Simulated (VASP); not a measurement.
HfGe₂ (space group Cmcm): the measured cell of entry 2310673 of the Crystallography Open Database is

HfGe₂ has the orthorhombic space group Cmcm (No. 63), Pearson symbol oS12. Lattice parameters: a = 3.8154 Å, b = 15.0040 Å, c = 3.7798 Å, α = β = γ = 90.00°. Hf on 4c is coordinated by 8 Ge at 2.776–2.882 Å and 2 Ge at 3.125 Å. Ge1 on 4c is coordinated by 4 Ge at 2.685 Å and 4 Hf at 2.871–2.882 Å. Ge2 on 4c is coordinated by 2 Ge at 2.590 Å and 4 Hf at 2.776 Å and 2 Hf at 3.125 Å. (Neighbours: up to the widest gap in distance over summed covalent radii, below 1.35, at either atom; cation-cation and far metal-metal contacts left out.)
(The calculation used a cell of 6 atoms; values per cell refer to that cell.)

Computed with PBEsol GGA, VASP's PBE PAW potentials (set 64) (plane waves; VASP 6.6.1). Run with 400 eV cut-off, 9×9×9 Γ-centred mesh, tetrahedra with Blöchl corrections, potentials Hf_pv Ge_d.

The calculation is for a static lattice at zero pressure; the measurement, whose temperature isn't given here, holds thermal and zero-point expansion. The entry's conditions were not checked, so it may have been measured under pressure.

**Question.** How far does the relaxed conventional cell lie from the measured one?

**Answer.** 
|  | measured | computed | difference |
|---|---|---|---|
| a (Å) | 3.815 | 3.774 | -1.1 % |
| b (Å) | 15.004 | 14.703 | -2.0 % |
| c (Å) | 3.780 | 3.752 | -0.7 % |
| V (Å³/atom) | 18.03 | 17.35 | -3.8 % |

The structure comes from a measured HfGe2 entry (Cmcm) of the Crystallography Open Database, whose conditions weren't checked. It was relaxed first. Symmetry was kept, so distortions that lower it aren't found.
